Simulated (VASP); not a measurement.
Input:

```xyz
8
Lattice="5.3269 0.0000 0.0000 0.0000 5.3269 0.0000 0.0000 0.0000 3.9507" Properties=species:S:1:pos:R:3 pbc="T T T"
W      2.6634     0.0000     3.6932
W      0.0000     2.6634     0.2574
O      2.6634     0.0000     1.9359
O      0.0000     2.6634     2.0148
O      1.3317     1.3317     0.0000
O      1.3317     3.9952     0.0000
O      3.9952     3.9952     0.0000
O      3.9952     1.3317     0.0000
```

Level of theory: r2SCAN meta-GGA, VASP's PBE PAW potentials (set 64) (plane waves; VASP). Numerical set-up: 520 eV cut-off, 5×5×6 Γ-centred mesh, tetrahedra with Blöchl corrections, potentials W_sv O.

Unless said otherwise, spin-orbit coupling is left out, though it shifts the bands of the heavy elements here.

### Question
Give the energies of bands 23 to 36 at the high-symmetry points, in eV from the valence-band maximum.

### Answer

| band | Γ | X | M | Z | R | A |
|---|---|---|---|---|---|---|
| 23 | -2.77 | -3.14 | -2.96 | -3.54 | -4.46 | -3.50 |
| 24 | -2.77 | -3.14 | -2.96 | -2.92 | -4.46 | -3.50 |
| 25 | -2.74 | -2.63 | -2.71 | -2.92 | -4.09 | -2.54 |
| 26 | -1.67 | -2.63 | -2.71 | -2.38 | -4.09 | -2.54 |
| 27 | -1.67 | -2.02 | -2.04 | -1.51 | -0.96 | -2.05 |
| 28 | -1.59 | -2.02 | -2.04 | -1.22 | -0.96 | -2.05 |
| 29 | -1.29 | -2.00 | -1.67 | -1.22 | -0.89 | -1.90 |
| 30 | -1.21 | -2.00 | -1.67 | -0.32 | -0.89 | -1.90 |
| 31 | -1.21 | -0.83 | -1.49 | -0.32 | -0.65 | -0.35 |
| 32 | -0.01 | -0.83 | -1.49 | 0.00 | -0.65 | -0.35 |
| 33 | 0.91 | 3.39 | 1.93 | 0.93 | 3.71 | 4.12 |
| 34 | 1.79 | 3.39 | 1.93 | 4.10 | 3.71 | 4.12 |
| 35 | 1.79 | 3.68 | 4.35 | 4.10 | 4.77 | 4.34 |
| 36 | 5.07 | 3.68 | 4.35 | 5.62 | 4.77 | 4.34 |

The gap is indirect, 0.91 eV, from the valence maximum at Z to the conduction minimum at Γ.

The structure comes from a computed database's WO3 entry (P4/nmm); how it stands against other phases isn't given here. It was relaxed first.
